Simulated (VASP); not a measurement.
# A VASP study of ZrTa (PBE + D3(BJ)): structure first, properties next, part 3 of 4

What structure does ZrTa take at this level, and what are its properties? The cell is invented: it takes the structure of COD entry 1527321, ZrRu (space group 221 there), with some of its atoms replaced by other elements, volume scaled by an estimate. It may not be a known or stable phase.

VASP 6.6.1, plane waves and PAW; the level of theory is named at each step.

Still holding for the runs below: This run has no spin polarisation. Its electron count is odd, so without a moment it is a metal by construction.

So far. Step 5 (Second relaxation): It ends with forces that vanish by symmetry and a pressure of 0.01 GPa. The volume moved by under 0.01 %: the run met its threshold at the first step. Step 6 (Density, ELF and potential (PBE + D3(BJ))): In this run the pressure is 0.01 GPa, small enough to go on. The relaxed cell has a = 3.399 Å (conventional setting).

## 7. Bands along the symmetry lines (PBE + D3(BJ))

Level of this step: PBE with D3(BJ); plane waves and PAW (Ta_pv, Zr_sv); invented cell (VASP).

Levels along the symmetry lines show where the bands peak and cross; KPOINTS_OPT computes them in the converged potential.

The input, INCAR:

```
SYSTEM = ZrTa
PREC = Accurate
ENCUT = 400
EDIFF = 1E-06
NELM = 100
ISMEAR = 1
SIGMA = 0.2
LREAL = .FALSE.
ALGO = Normal
GGA = PE
IVDW = 12
NBANDS = 23
LORBIT = 11
LWAVE = .FALSE.
LCHARG = .FALSE.
```

The input, POSCAR:

```
ZrTa
1.0
    3.3993933262      0.0000000000      0.0000000000
    0.0000000000      3.3993933262      0.0000000000
    0.0000000000      0.0000000000      3.3993933262
Ta Zr
1 1
Direct
    0.0000000000      0.0000000000      0.0000000000
    0.5000000000      0.5000000000      0.5000000000
```

The input, KPOINTS:

```
Automatic mesh
0
Gamma
7 7 7
0 0 0
```

The input, KPOINTS_OPT:

```
Line mode
16
Line-mode
Reciprocal
  0.00000000   0.00000000   0.00000000 GAMMA
  0.00000000   0.50000000   0.00000000 X

  0.00000000   0.50000000   0.00000000 X
  0.50000000   0.50000000   0.00000000 M

  0.50000000   0.50000000   0.00000000 M
  0.00000000   0.00000000   0.00000000 GAMMA

  0.00000000   0.00000000   0.00000000 GAMMA
  0.50000000   0.50000000   0.50000000 R

  0.50000000   0.50000000   0.50000000 R
  0.00000000   0.50000000   0.00000000 X

  0.50000000   0.50000000   0.00000000 M
  0.50000000   0.50000000   0.50000000 R
```

Potentials, in the order of the species: Ta_pv and Zr_sv (PBE family, release 64).

The run is started by

```
mpirun -np 1 vasp_std
```

What it wrote:

```text
[... set-up lines as in an earlier step ...]
 entering main loop
       N       E                     dE             d eps       ncg     rms          rms(c)
DAV:   1     0.176770787131E+03    0.17677E+03   -0.10201E+04   920   0.810E+02
DAV:   2    -0.111422342175E+02   -0.18791E+03   -0.18184E+03  1103   0.285E+02
DAV:   3    -0.205016323568E+02   -0.93594E+01   -0.92224E+01  1599   0.516E+01
DAV:   4    -0.206433556012E+02   -0.14172E+00   -0.14167E+00  1079   0.481E+00
DAV:   5    -0.206446017244E+02   -0.12461E-02   -0.12461E-02  1216   0.404E-01    0.183E+01
DAV:   6    -0.200427145376E+02    0.60189E+00   -0.71946E-01  1118   0.592E+00    0.824E+00
DAV:   7    -0.199014326122E+02    0.14128E+00   -0.41141E-01  1115   0.450E+00    0.117E+00
DAV:   8    -0.198996719892E+02    0.17606E-02   -0.37380E-02  1172   0.980E-01    0.675E-01
DAV:   9    -0.199004265108E+02   -0.75452E-03   -0.73899E-03  1053   0.655E-01    0.130E-01
DAV:  10    -0.199002693924E+02    0.15712E-03   -0.40887E-04  1139   0.140E-01    0.338E-02
DAV:  11    -0.199002689077E+02    0.48468E-06   -0.18718E-05  1175   0.325E-02    0.814E-03
DAV:  12    -0.199002700517E+02   -0.11439E-05   -0.17187E-06   947   0.907E-03    0.190E-03
DAV:  13    -0.199002695241E+02    0.52759E-06   -0.10696E-07   775   0.194E-03
   1 F= -.21135676E+02 E0= -.21133952E+02  d E =-.517452E-02
 Start KPOINTS_OPT (optional k-point list driver)
k-point batch [1-20\96]
       N       E                     dE             ncg
DAV:   1    -0.196092636424E+04   -0.82685E+04      920
DAV:   2    -0.576254380554E+04   -0.38016E+04     1081
DAV:   3    -0.593220785777E+04   -0.16966E+03     1413
DAV:   4    -0.594220028659E+04   -0.99924E+01     1161
DAV:   5    -0.594232610854E+04   -0.12582E+00     1166
DAV:   6    -0.594232780674E+04   -0.16982E-02     1197
DAV:   7    -0.594232784866E+04   -0.41928E-04     1147
DAV:   8    -0.594232785055E+04   -0.18811E-05      819
DAV:   9    -0.594232785066E+04   -0.11813E-06      805
[...]
k-point batch [81-96\96]
       N       E                     dE             ncg
DAV:   1     0.488135471710E+03   -0.15258E+05      736
DAV:   2    -0.236101581350E+04   -0.28492E+04      890
DAV:   3    -0.250183532211E+04   -0.14082E+03     1291
DAV:   4    -0.250446980421E+04   -0.26345E+01      903
DAV:   5    -0.250450306403E+04   -0.33260E-01      861
DAV:   6    -0.250450347262E+04   -0.40860E-03      889
DAV:   7    -0.250450348193E+04   -0.93038E-05      961
DAV:   8    -0.250450348203E+04   -0.10353E-06      602
```

Elapsed: 12 s, on 1 MPI rank of Intel Xeon 6975P-C (Granite Rapids), shared host; peak memory 0.16 GiB.

Parts of OUTCAR (step 7):

```text
   k-points           NKPTS =     20   k-points in BZ     NKDIM =     20   number of bands    NBANDS=     23

   NELECT =      23.0000    total number of electrons

 E-fermi :   7.7332

 k-point     1 :       0.0000    0.0000    0.0000
  band No.  band energies     occupation
    ...
      6     -18.0086      2.00000
      7     -18.0086      2.00000
      8       1.0967      2.00000
      9       4.4348      2.00000
     10       4.4348      2.00000
     11       8.6854     -0.00000
     12       8.6854     -0.00000
     13       8.6854     -0.00000
     14      11.7191     -0.00000
     15      11.7191     -0.00000
    ...

 Edisp (eV)   -1.23541

  Total       0.00339     0.00339     0.00339    -0.00000     0.00000     0.00000
  in kB       0.13809     0.13809     0.13809    -0.00000     0.00000     0.00000
  external pressure =        0.14 kB  Pullay stress =        0.00 kB

  FREE ENERGIE OF THE ION-ELECTRON SYSTEM (eV)
  ---------------------------------------------------
  free  energy   TOTEN  =       -21.1356764085 eV

  energy  without entropy=      -21.1305018889  energy(sigma->0) =      -21.13395157

[... 9 parts as in an earlier step ...]

[... 8 further parts left out ...]
```

Spin-orbit coupling is off here; with elements this heavy it splits and shifts levels by tenths of an eV or more.

This step gave:

```yaml
scf_cycles: 13
bands: 23
pressure: 0.01381 GPa
```

Electronic bands along the path, in eV, zero at the Fermi level; # counts the bands kept:

```
          point     #1     #2     #3     #4     #5     #6    #7    #8
              Γ  -6.64  -3.30  -3.30   0.95   0.95   0.95  3.99  3.99
0.47 of the way  -5.58  -2.71  -2.56   0.85   0.85   1.45  2.39  3.79
              X  -3.25  -2.50  -0.99  -0.26   1.17   1.17  1.75  1.75
0.53 of the way  -3.54  -2.81  -0.41  -0.37  -0.25   0.25  2.91  2.95
              M  -4.01  -3.28  -1.15  -1.15   1.85   1.85  3.53  4.25
0.53 of the way  -4.79  -2.45  -1.71  -0.13   0.24   1.56  2.18  3.16
              Γ  -6.64  -3.30  -3.30   0.95   0.95   0.95  3.99  3.99
0.53 of the way  -3.32  -1.25  -1.17  -1.17  -0.74  -0.74  4.11  4.11
              R  -0.88  -0.88  -0.88  -0.76  -0.76  -0.76  4.43  4.43
0.53 of the way  -2.84  -2.15  -1.20  -0.89  -0.16  -0.10  3.36  3.49
              X  -3.25  -2.50  -0.99  -0.26   1.17   1.17  1.75  1.75
      jump to M  -4.01  -3.28  -1.15  -1.15   1.85   1.85  3.53  4.25
0.47 of the way  -2.89  -2.27  -1.24  -1.24   0.74   0.74  3.92  4.35
              R  -0.88  -0.88  -0.88  -0.76  -0.76  -0.76  4.43  4.43
```

Of the projections kept (Ta, Zr), the largest for each band there; the rest of the weight can lie on other orbitals:

```
point       #1       #2       #3       #4       #5       #6       #7       #8
    Γ  Ta 0.60  Ta 0.56  Ta 0.56  Ta 0.59  Ta 0.59  Ta 0.59  Zr 0.54  Zr 0.54
    X  Ta 0.80  Zr 0.72  Ta 1.00  Zr 1.00  Ta 0.96  Ta 0.96  Zr 0.93  Zr 0.93
    M  Ta 0.55  Ta 0.56  Ta 0.55  Ta 0.55  Ta 0.59  Ta 0.59  Ta 0.81  Zr 0.72
    Γ  Ta 0.60  Ta 0.56  Ta 0.56  Ta 0.59  Ta 0.59  Ta 0.59  Zr 0.54  Zr 0.54
    R  Zr 0.80  Zr 0.80  Zr 0.80  Ta 0.87  Ta 0.87  Ta 0.87  Ta 1.00  Ta 1.00
    X  Ta 0.80  Zr 0.72  Ta 1.00  Zr 1.00  Ta 0.96  Ta 0.96  Zr 0.93  Zr 0.93
```

There is no gap at this level.

## 8. Total and projected DOS (PBE + D3(BJ))

A density of states needs more k-points than a total energy; ISMEAR = -5 takes tetrahedra, and LORBIT projects the states on the PAW spheres. The mesh is finer than in the run before.

INCAR: that of step 7 with these lines changed.

```diff
@@ -5,3 +5,3 @@
 NELM = 100
-ISMEAR = 1
+ISMEAR = -5
 SIGMA = 0.2
@@ -15 +15,2 @@
 LCHARG = .FALSE.
+NEDOS = 2001
```

POSCAR is that of step 7.

The input, KPOINTS:

```
Automatic mesh
0
Gamma
10 10 10
0 0 0
```

The run is started by

```
mpirun -np 1 vasp_std
```

What it wrote:

```text
[... set-up lines as in an earlier step ...]
 entering main loop
       N       E                     dE             d eps       ncg     rms          rms(c)
DAV:   1     0.175169424610E+03    0.17517E+03   -0.10298E+04  2584   0.815E+02
DAV:   2    -0.117966382393E+02   -0.18697E+03   -0.18129E+03  3012   0.286E+02
DAV:   3    -0.204392513894E+02   -0.86426E+01   -0.84995E+01  4402   0.501E+01
DAV:   4    -0.206529966736E+02   -0.21375E+00   -0.21336E+00  3039   0.536E+00
DAV:   5    -0.206562434777E+02   -0.32468E-02   -0.32358E-02  3286   0.549E-01    0.184E+01
DAV:   6    -0.200595229805E+02    0.59672E+00   -0.72842E-01  3050   0.590E+00    0.828E+00
DAV:   7    -0.199191566896E+02    0.14037E+00   -0.39492E-01  3162   0.444E+00    0.113E+00
DAV:   8    -0.199185759044E+02    0.58079E-03   -0.40170E-02  3153   0.980E-01    0.663E-01
DAV:   9    -0.199193648171E+02   -0.78891E-03   -0.73915E-03  2979   0.662E-01    0.133E-01
DAV:  10    -0.199192196948E+02    0.14512E-03   -0.38657E-04  3200   0.145E-01    0.330E-02
DAV:  11    -0.199192177247E+02    0.19701E-05   -0.18441E-05  3278   0.316E-02    0.817E-03
DAV:  12    -0.199192201232E+02   -0.23985E-05   -0.16739E-06  2749   0.896E-03    0.166E-03
DAV:  13    -0.199192192269E+02    0.89626E-06   -0.11428E-07  1925   0.214E-03
   1 F= -.21154626E+02 E0= -.21154626E+02  d E =0.000000E+00
 -----------------------------------------------------------------------------
|                                                                             |
|           W    W    AA    RRRRR   N    N  II  N    N   GGGG   !!!           |
|           W    W   A  A   R    R  NN   N  II  NN   N  G    G  !!!           |
|           W    W  A    A  R    R  N N  N  II  N N  N  G       !!!           |
|           W WW W  AAAAAA  RRRRR   N  N N  II  N  N N  G  GGG   !            |
|           WW  WW  A    A  R   R   N   NN  II  N   NN  G    G                |
|           W    W  A    A  R    R  N    N  II  N    N   GGGG   !!!           |
|                                                                             |
|     Tetrahedron method does not include variations of the Fermi             |
|     occupations, so forces and stress will be inaccurate. We suggest        |
|     using a different smearing scheme ISMEAR = 1 or 2 for metals in         |
|     relaxations.                                                            |
|                                                                             |
 -----------------------------------------------------------------------------
```

Wall time 9.8 s (1 MPI rank); peak memory 0.17 GiB.

From OUTCAR (step 8):

```text
   k-points           NKPTS =     56   k-points in BZ     NKDIM =     56   number of bands    NBANDS=     23

   NELECT =      23.0000    total number of electrons

 E-fermi :   7.7595

 k-point     1 :       0.0000    0.0000    0.0000
  band No.  band energies     occupation
    ...
      6     -17.9806      2.00000
      7     -17.9806      2.00000
      8       1.0959      2.00000
      9       4.4351      2.00000
     10       4.4351      2.00000
     11       8.6879      0.00000
     12       8.6879      0.00000
     13       8.6879      0.00000
     14      11.7247      0.00000
     15      11.7247      0.00000
    ...

 Edisp (eV)   -1.23541

  Total      -0.08307    -0.08307    -0.08307    -0.00000    -0.00000     0.00000
  in kB      -3.38790    -3.38790    -3.38790    -0.00000    -0.00000     0.00000
  external pressure =       -3.39 kB  Pullay stress =        0.00 kB

  FREE ENERGIE OF THE ION-ELECTRON SYSTEM (eV)
  ---------------------------------------------------
  free  energy   TOTEN  =       -21.1546261113 eV

  energy  without entropy=      -21.1546261113  energy(sigma->0) =      -21.15462611

[... 7 parts as in an earlier step ...]

[... 10 further parts left out ...]
```

With tetrahedra the forces and stress of a metal are not exact derivatives of the energy.

Numbers from this step:

* irreducible k-points: 56
* free energy (TOTEN): -21.15 eV
* Fermi energy: 7.760 eV
* pressure: -0.3388 GPa
* DOS at the Fermi level: 4.451 states/eV/cell

The density of states has structure finer than the step of the table below, so its rows give means over 0.5 eV, whole bins alone (the curve runs from -12.0 to 4.31 eV). Peaks (eV: height): total -2.29: 3.39, -1.17: 6.14, -0.92: 5.17, -0.06: 4.63; Ta d -2.29: 0.842, -0.92: 1.89, -0.06: 1.45; Zr d -2.33: 0.632, -1.17: 1.75, -0.06: 0.970, 3.55: 1.13.

States under -12.0 eV and over 4.3 eV are left out. Table of density of states by energy, zero at the Fermi level; means over each step; values in states/eV/cell:

```
energy (eV)   total     Ta d     Zr d
       -7.0       0        0        0
       -6.5  0.0343        0        0
       -6.0   0.114   2.4e-4   2.0e-4
       -5.5   0.178  0.00126  0.00122
       -5.0   0.254  0.00385  0.00389
       -4.5   0.361   0.0112   0.0116
       -4.0   0.803   0.0622   0.0821
       -3.5    1.27    0.124    0.174
       -3.0    1.23    0.259    0.240
       -2.5    2.50    0.611    0.473
       -2.0    1.72    0.495    0.311
       -1.5   0.970    0.308    0.188
       -1.0    3.99     1.37     1.04
       -0.5    2.57    0.868    0.630
        0.0    3.79     1.20    0.833
        0.5    2.50    0.847    0.564
        1.0   0.975    0.322    0.181
        1.5   0.673    0.311    0.121
        2.0   0.719    0.265    0.234
        2.5    1.42    0.416    0.558
        3.0    2.15    0.695    0.871
        3.5    2.59    0.980    0.998
        4.0    2.50     1.11    0.885
```

The finer mesh and the other smearing move the Fermi level by +0.03 eV from the 7×7×7 run, a small shift, which tests the Fermi level alone. Of the states within 0.3 eV of the Fermi level, the largest shares in the PAW spheres are Ta d 32 % and Zr d 22 %. The rest lies in smaller channels or between the spheres.

[end of part 3 of 4]

[Lines on the potential files, build, host, timing and source positions are cut from VASP's logs without a mark.]

[Logs are printed without paths, hosts, clocks, repeated set-up lines and the standing remarks that a program may print on its own settings, such as how far it seeks lower states.]

[Hosts, paths, dates, database ids (printed as entryN), source tags and the programs' standing remarks are cut or masked in the printed files.]

[A measured line is paired with the nearest computed mode of its activity, which favours agreement.]

[In band tables of VASP the shares of atoms and orbitals are scaled to a sum of 1 inside the atoms' spheres.]
